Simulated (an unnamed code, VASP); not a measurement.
# Cross-check of Hf (Hf strained to the junction's net) between VASP and the unnamed code

Aim: how closely do two programs agree when they are given the same cell, functional and k mesh? The structure shown is the end of the unnamed-code relaxation below.

Method: plane waves, with VASP 6.6.1 beside it; PBE, in the unnamed code.

## (1) Starting point

Symmetry: P6_3/mmc, No. 194, hexagonal system. Conventional cell: a = 3.130 Å, b = 3.130 Å, c = 5.158 Å, α = 90.00°, β = 90.00°, γ = 120.00°. Nearest to Hf lie 12 Hf at 3.13 to 3.15 Å.

Coordinates:

```cif
data_structure
_symmetry_space_group_name_H-M 'P 1'
_symmetry_Int_Tables_number 1
_cell_length_a 3.1300
_cell_length_b 3.1300
_cell_length_c 5.1582
_cell_angle_alpha 90.000
_cell_angle_beta 90.000
_cell_angle_gamma 120.000
_cell_volume 43.76
loop_
_atom_site_label
_atom_site_type_symbol
_atom_site_fract_x
_atom_site_fract_y
_atom_site_fract_z
_atom_site_occupancy
Hf1 Hf 0.00000 0.00000 0.00000 1
Hf2 Hf 0.33333 0.66667 0.50000 1
```

## (2) the unnamed code: relaxation, PBE

The unnamed code runs on its default PAW (the set named soft_2) files.

This run makes the geometry at which the two programs are then compared.

Input file input.yaml:

```yaml
crystal:
  lattice:
    - [3.13, 0.0, 0.0]
    - [-1.565, 2.7106595138, 0.0]
    - [0.0, 0.0, 5.127328125]
  atoms:
    - { symbol: Hf, position: [0.0, 0.0, 0.0] }
    - { symbol: Hf, position: [0.3333333333, 0.6666666667, 0.5] }
kpoints:
  mp_grid: { grid: [12, 12, 6] }
scf:
  occupations: { method: fermi_dirac, width: 0.1 }
  max_iter: 150
hamiltonian:
  xc: pbe
relax:
  f_tol: 0.01
  max_steps: 40
  cell: { fix: [a, b, angles] }
```

Run with:

```
$ dft run input.yaml --threads 4 --pin off --max-ram 10240MiB --backend cpu --events-out ev --progress --plain --runs-dir out
```

Numbers of over 12 decimals in the logs are rounded to 6 here.

The log of the run:

```text
Engine: dft, aarch64-unknown-linux-gnu
Pseudopotentials: kind: paw
Pseudopotential: Hf, paw, valence charge 26, recommended cutoff 420 eV (normal), Hf.paw
Functional definition: PBE
  parameter kappa = 0.804
  parameter beta = 0.066725
  exchange = pbe_x(kappa = kappa, mu = beta*pi^2/3)
  correlation = pbe_c(beta = beta)
Crystal: 2 atoms, lattice volume = 43.502 Å³
Basis set: ecut = 420 eV, 845 PW (Γ), exchange–correlation on 48×48×72 points (8 copies of the dense FFT grid, shifted against one another)
Bands: 32, of which v1, the nominal top of the filled ones, is band 26 counted from 1 (25 counted from 0)
Symmetry: 24 space group operations
Space group: P63/mmc (ITA 194), of the structure as read, at distance tolerance 3.5e-5 Å
k-points: 76 of 864
Non-local potential: Hf, projectors of the file, l = 0: 3, l = 1: 2, l = 2: 2, l = 3: 3
PAW form: soft (Blöchl's): semilocal exchange-correlation on the pseudo side does not see the compensation charge
PAW one-centre angular grid: Hf, 590 points (default); XC on 64 Gauss nodes
Initial density: superposition of atomic densities (neutral atoms: chi_scale 0, normalization atom), corrected by the library's trained network
Initial wavefunctions: pseudopotential atomic-orbital guess
Functional: x = pbe(κ = 0.804, μ = 0.219515), c = pbe(β = 0.066725)
SCF iter   1: F=—  HF=-31442.717697 eV  |F-HF|=—  |Δ(HF+E_count)|=         —  Δρ=3.00e-3  dr2=1.86e-3  ethr=1.77e-3  ⟨swp⟩=4.4  Hψ=7997  notcnv=0
preconditioner: auto → Kerker (q_TF=auto, 2.811 Å⁻¹)  [metal: Δε(μ)=0.036 eV  Ē_g=17.580 eV  σ=0.100 eV  W_gap=0.09  n_scr=22 (ndim 8)  ℏωp=39.0 eV  f_vac=0.000  D(μ)=1.65/eV (n_scr^D=10)]
SCF iter   2: F=—  HF=-31442.717874 eV  |F-HF|=—  |Δ(HF+E_count)|=   1.76e-4  Δρ=1.88e-3  dr2=8.14e-4  ethr=3.58e-6  ⟨swp⟩=2.2  Hψ=3776  notcnv=0
SCF iter   3: F=—  HF=-31442.718104 eV  |F-HF|=—  |Δ(HF+E_count)|=   2.30e-4  Δρ=3.75e-4  dr2=5.81e-5  ethr=1.56e-6  ⟨swp⟩=2.0  Hψ=3813  notcnv=0
SCF iter   4: F=—  HF=-31442.718043 eV  |F-HF|=—  |Δ(HF+E_count)|=   6.14e-5  Δρ=2.16e-4  dr2=1.08e-5  ethr=1.12e-7  ⟨swp⟩=2.0  Hψ=4403  notcnv=0
SCF iter   5: F=—  HF=-31442.718072 eV  |F-HF|=—  |Δ(HF+E_count)|=   2.93e-5  Δρ=4.32e-5  dr2=3.82e-7  ethr=2.08e-8  ⟨swp⟩=2.0  Hψ=2974  notcnv=0
SCF iter   6: F=-31442.718072 eV  HF=-31442.718072 eV  |F-HF|=7.06e-10  |Δ(HF+E_count)|=   3.70e-7  Δρ=1.42e-5  dr2=4.70e-8  ethr=1.92e-10  ⟨swp⟩=5.0  Hψ=9893  notcnv=0
SCF 1 converged in 6 iterations: F = -31442.718072 eV  dr2 = 4.70e-8
  greatest PAW one-centre occupation: 0.998 electrons in one spin orbital (limit 2), on the Hf atom at site 1 (counted from 0), in its partial waves of l = 0
relax step   1: F+E_penalty+E_count = -31442.71807233 eV  Δ(F+E_penalty+E_count) = +0.000e0 eV  max|allowed force component| = 2.776e-16 eV/Å  Δτ_max = 0.0000 Å  P = +4.039 GPa  Ω = 43.502 Å³  fix = [a, b, alpha, beta, gamma]  reactions: a +5.461, b +5.461 GPa  (6 SCF iters, dr2 threshold 1.00e-7 eV, accepted)
[...]
relax step   2: F+E_penalty+E_count = -31442.71818852 eV  Δ(F+E_penalty+E_count) = -1.162e-4 eV  max|allowed force component| = 2.128e-16 eV/Å  Δτ_max = 0.0000 Å  P = +2.747 GPa  Ω = 43.982 Å³  energy of the carried Pulay correction = -1.403e-4 eV  fix = [a, b, alpha, beta, gamma]  reactions: a +4.619, b +4.619 GPa  (5 SCF iters, dr2 threshold 2.00e-7 eV, accepted)
[...]
relax step   3: F+E_penalty+E_count = -31442.71894902 eV  Δ(F+E_penalty+E_count) = -7.605e-4 eV  max|allowed force component| = 2.498e-16 eV/Å  Δτ_max = 0.0000 Å  P = +3.325 GPa  Ω = 43.764 Å³  energy of the carried Pulay correction = -7.667e-5 eV  fix = [a, b, alpha, beta, gamma]  reactions: a +4.997, b +4.997 GPa  (4 SCF iters, dr2 threshold 2.00e-7 eV, accepted)
[...]
relax step   4: F+E_penalty+E_count = -31442.71902535 eV  Δ(F+E_penalty+E_count) = -7.633e-5 eV  max|allowed force component| = 3.099e-16 eV/Å  Δτ_max = 0.0000 Å  P = +3.325 GPa  Ω = 43.764 Å³  fix = [a, b, alpha, beta, gamma]  reactions: a +4.997, b +4.997 GPa  stress off target by 1.93e-2 GPa on what of the cell is left free  SCF on the basis re-selected at this cell (its energy is not comparable with the rows above)  (7 SCF iters)
basis re-selected at this cell: Δ(F+E_penalty+E_count) = -7.633e-5 eV, ΔP = +0.000 GPa vs the last step (what re-selecting the basis moved, of the pressure what is left beyond the Pulay correction that the steps carried, after the strain that the cell walked since its last selection, with what the two solves' SCF thresholds leave and, on support functions, any second-order correction that the steps lacked; it is no m [...]
SCF converged after 7 iterations
Free energy (F): -31442.719025 eV
Harris-Foulkes:  -31442.719025 eV  (|F-HF|=3.64e-12)
Internal energy: -31442.660876 eV  (E = F + TS)
E sigma→0 (E₀):  -31442.689950 eV
Entropy (-TS):   -0.058150 eV (-29.075 meV/atom)
Fermi energy:    20.360597 eV
--- Per-component energies (eV) ---
  E_band       = 100.697659
  E_kinetic    = 850.454743
  E_local      = -10021.901540  (includes V_loc(G=0)·N_el)
  E_nonlocal   = -2488.476421
  E_hartree    = 4725.676871
  E_xc         = -601.013983
  E_vxc        = -533.431866  (∫ρ·V_xc dr)
  E_paw        = -13856.106377  (= ΣΔE_a)
  E_vpaw       = 2842.699013  (= ΣTr[D̂ρ^β])
  E_aug_tail   = -0.000002  (compensation charges beyond the density's cutoff)
  E_ewald      = -10051.294165
  E_smearing   = -0.058150  (= −TS)
  E_closure    = 0.000000  (closes the sum)
  Σ components = -31442.719025   (vs F -31442.719025, Δ=0.00e0)
--- Forces (eV/Å), atoms counted from 1 ---
  atom   1  Hf     0.00000000    -0.00000000     0.00000000
  atom   2  Hf    -0.00000000     0.00000000    -0.00000000
  max |Σ_I F_I| component: 4.63e-17 eV/Å
--- Stress (GPa, compression-positive) ---
        4.996944       0.000000       0.000000
        0.000000       4.996944       0.000000
        0.000000       0.000000      -0.019317
  P = ⅓ Tr σ = 3.3249 GPa (33.249 kbar)
--- Relaxed structure (3 steps of the walk, 3 accepted, 1 SCFs on fresh bases) ---
  F+E_penalty+E_count = -31442.71902535 eV   max|allowed force component| = 3.099e-16 eV/Å   (the final SCF, on the basis selected at the relaxed cell)
  cell:  # Å, volume = 43.7640 Å³
    - [3.130000, 0, 0]
    - [-1.565000, 2.710660, 0]
    - [0, 0, 5.158191]
  atoms:
    - { symbol: Hf, position: [9.25185853962003e-18, -5.08852219630634e-17, 0] }
    - { symbol: Hf, position: [0.333333, 0.666667, 0.500000] }
```

Elapsed: 5.5 s, on 4 threads of Arm Neoverse V1, shared host; peak memory 0.4 GiB.

## (3) VASP: single point, PBE

The same cell, functional, mesh and smearing now go to VASP, with its own data sets.

Lines of VASP's logs that name or quote its potential files are left out.

Input file INCAR:

```
SYSTEM = Hf
PREC = Accurate
ENCUT = 500
EDIFF = 1E-06
NELM = 120
ISMEAR = -1
SIGMA = 0.1
LREAL = .FALSE.
ALGO = Normal
GGA = PE
NBANDS = 16
LASPH = .TRUE.
LORBIT = 11
LWAVE = .FALSE.
LCHARG = .FALSE.
ISIF = 2
GGA_COMPAT = .FALSE.
```

Input file POSCAR:

```
Hf
1.0
    3.1300000000      0.0000000000      0.0000000000
   -1.5650000000      2.7106595138      0.0000000000
    0.0000000000      0.0000000000      5.1581911731
Hf
2
Direct
    0.0000000000      0.0000000000      0.0000000000
    0.3333333333      0.6666666667      0.5000000000
```

Input file KPOINTS:

```
Automatic mesh
0
Gamma
12 12 6
0 0 0
```

Potentials, in the order of the species: Hf_pv (PBE family, release 64).

Run with:

```
$ mpirun -np 1 vasp_std
```

The log of the run:

```text
[banner, memory and clock lines left out]
running    1 mpi-ranks, on    1 nodes
 distrk:  each k-point on    1 cores,    1 groups
 distr:  one band on    1 cores,    1 groups

 POSCAR found type information on POSCAR Hf
 POSCAR found :  1 types and       2 ions
 LDA part: xc-table for (Slater+PW92), standard interpolation
 POSCAR, INCAR and KPOINTS ok, starting setup
 FFT: planning ... GRIDC
 FFT: planning ... GRID_SOFT
 FFT: planning ... GRID
 WAVECAR not read
 entering main loop
       N       E                     dE             d eps       ncg     rms          rms(c)
DAV:   1     0.468040095736E+02    0.46804E+02   -0.10981E+04  2432   0.115E+03
DAV:   2    -0.188983706616E+02   -0.65702E+02   -0.64388E+02  3184   0.250E+02
DAV:   3    -0.205132791266E+02   -0.16149E+01   -0.16063E+01  3288   0.268E+01
DAV:   4    -0.205257247927E+02   -0.12446E-01   -0.12442E-01  2952   0.288E+00
DAV:   5    -0.205258862227E+02   -0.16143E-03   -0.16142E-03  3264   0.271E-01    0.659E+01
DAV:   6    -0.200295993786E+02    0.49629E+00   -0.46187E-01  2856   0.468E+00    0.391E+01
DAV:   7    -0.198563911448E+02    0.17321E+00   -0.78335E-01  2944   0.585E+00    0.184E+00
DAV:   8    -0.198468836752E+02    0.95075E-02   -0.49645E-02  2824   0.154E+00    0.317E-01
DAV:   9    -0.198469926975E+02   -0.10902E-03   -0.10592E-03  3400   0.241E-01    0.190E-01
DAV:  10    -0.198469806295E+02    0.12068E-04   -0.53493E-05  2808   0.527E-02    0.231E-01
DAV:  11    -0.198469843949E+02   -0.37654E-05   -0.62639E-06  3136   0.193E-02    0.638E-03
DAV:  12    -0.198469844087E+02   -0.13811E-07   -0.34527E-07  1704   0.435E-03
   1 F= -.19846984E+02 E0= -.19817875E+02  d E =-.582191E-01
```

OUTCAR, selected parts (step 3):

```text
ion  position               nearest neighbor table
   1  0.000  0.000  0.000-   2 3.15   2 3.15   2 3.15   2 3.15   2 3.15   2 3.15
   2  0.333  0.667  0.500-   1 3.15   1 3.15   1 3.15   1 3.15   1 3.15   1 3.15

  LATTYP: Found a hexagonal cell.
 ALAT       =     3.1300000000
 C/A-ratio  =     1.6479844004

 Subroutine GETGRP returns: Found 24 space group operations
 (whereof 12 operations were pure point group operations)

The static configuration has the point symmetry D_3h.
 The point group associated with its full space group is D_6h.

 Found     76 irreducible k-points:

   k-points           NKPTS =     76   k-points in BZ     NKDIM =     76   number of bands    NBANDS=     16

   dimension x,y,z NGX =    24 NGY =   24 NGZ =   40
   dimension x,y,z NGXF=    48 NGYF=   48 NGZF=   80

   ENCUT  =  500.0 eV  36.75 Ry    6.06 a.u.   5.71  5.71  9.40*2*pi/ulx,y,z

   NELECT =      20.0000    total number of electrons

 k-points in reciprocal lattice and weights: Automatic mesh
   0.00000000  0.00000000  0.00000000       0.001
   0.08333333 -0.00000000  0.00000000       0.007
   0.16666667 -0.00000000  0.00000000       0.007
   0.25000000  0.00000000  0.00000000       0.007
   0.33333333 -0.00000000  0.00000000       0.007
   0.41666667 -0.00000000  0.00000000       0.007
   0.50000000  0.00000000  0.00000000       0.003
   0.08333333  0.08333333  0.00000000       0.007
   0.16666667  0.08333333  0.00000000       0.014
[...]
0.33333333  0.25000000  0.50000000       0.014
   0.33333333  0.33333333  0.50000000       0.002

 average (electrostatic) potential at core
       1 -37.1428       2 -37.1428

 E-fermi :   5.0399

 k-point     1 :       0.0000    0.0000    0.0000
  band No.  band energies     occupation
    ...
      4     -25.0726      2.00000
      5     -25.0218      2.00000
      6     -25.0218      2.00000
      7      -2.3845      2.00000
      8       1.1882      2.00000
      9       5.4582      0.03006
     10       6.1480      0.00003
     11       6.3469      0.00000
     12       6.3469      0.00000
     13       7.0851      0.00000
    ...

 k-point     2 :       0.0833   -0.0000    0.0000
  band No.  band energies     occupation
    ...
      4     -25.0793      2.00000
      5     -25.0712      2.00000
      6     -25.0291      2.00000
      7      -2.1620      2.00000
      8       1.4165      2.00000
      9       5.2015      0.33172
     10       5.7393      0.00183
     11       6.5585      0.00000
     12       6.6077      0.00000
     13       6.8524      0.00000
    ...

 k-point     3 :       0.1667   -0.0000    0.0000
  band No.  band energies     occupation
    ...
      6     -25.0501      2.00000
      7      -1.5301      2.00000
      8       2.0248      2.00000
      9       4.5833      1.97943
     10       5.0873      0.76743
     11       6.2214      0.00001
     12       7.1597      0.00000
     13       7.1608      0.00000
     14       7.1815      0.00000
     15       7.4165      0.00000
    ...

  Total        1.2537360      1.2537360     -0.1430926      0.0000000      0.0000000     -0.0000000
  in kB       45.8986546     45.8986546     -5.2385475      0.0000000      0.0000000     -0.0000000
  external PRESSURE =      28.8529205 kB  Pullay stress =       0.0000000 kB

  energy-cutoff  :      500.00
  volume of cell :       43.76
      direct lattice vectors                 reciprocal lattice vectors
     3.130000000  0.000000000  0.000000000     0.319488818  0.184456955  0.000000000
    -1.565000000  2.710659514  0.000000000     0.000000000  0.368913910  0.000000000
     0.000000000  0.000000000  5.158191173     0.000000000  0.000000000  0.193866409

 POSITION                                       TOTAL-FORCE (eV/Angst)
 -----------------------------------------------------------------------------------
      0.00000      0.00000      0.00000        -0.000000      0.000000      0.000000
     -0.00000      1.80711      2.57910         0.000000     -0.000000      0.000000
 -----------------------------------------------------------------------------------
    total drift:                                0.000000     -0.000000     -0.000000

  FREE ENERGIE OF THE ION-ELECTRON SYSTEM (eV)
  ---------------------------------------------------
  free  energy   TOTEN  =       -19.8469844087 eV

  energy  without entropy=      -19.7887653384  energy(sigma->0) =      -19.81787487

 total charge
# of ion       s       p       d       tot
------------------------------------------
    1        0.398   6.394   1.578   8.371
    2        0.398   6.394   1.578   8.371
--------------------------------------------------
tot          0.797  12.789   3.156  16.742

[... 3 further parts left out ...]
```

Harder data sets than Hf_pv exist (the GW ones), and pressures, volumes and forces can shift noticeably with them.

## (4) Side by side

Known differences besides the potentials themselves: the data sets hold 52 valence electrons in the unnamed code (on its default PAW (the set named soft_2) files) and 20 in VASP; the cutoff is 420 eV in the unnamed code and 500 eV in VASP; the unnamed code's pressure holds a Pulay correction, VASP's none. Total energies have different zeros and are not compared.

Both answers:

```csv
quantity,unnamed code,VASP,difference
pressure (GPa),3.32,2.89,+0.44
```

## (5) Results

* difference in pressure (single point, PBE): 0.44 GPa

What this shows: The difference in pressure is 0.44 GPa (single point, PBE), within the 1 GPa picked in this series as the mark of a large difference. The data sets hold unlike numbers of valence electrons (52 in the unnamed code and 20 in VASP), so part of the differences may come from the potentials. Such differences can come from data sets, numerical settings and the points named under the comparisons, not from the functional's error against experiment.

[Lines on the potential files, build, host, timing and source positions are cut from VASP's logs without a mark.]

[Logs are printed without paths, hosts, clocks, repeated set-up lines and the standing remarks that a program may print on its own settings, such as how far it seeks lower states.]

[Hosts, paths, dates, database ids (printed as entryN), source tags and the programs' standing remarks are cut or masked in the printed files.]

[VASP runs that did not converge can be left out without a line of their own.]
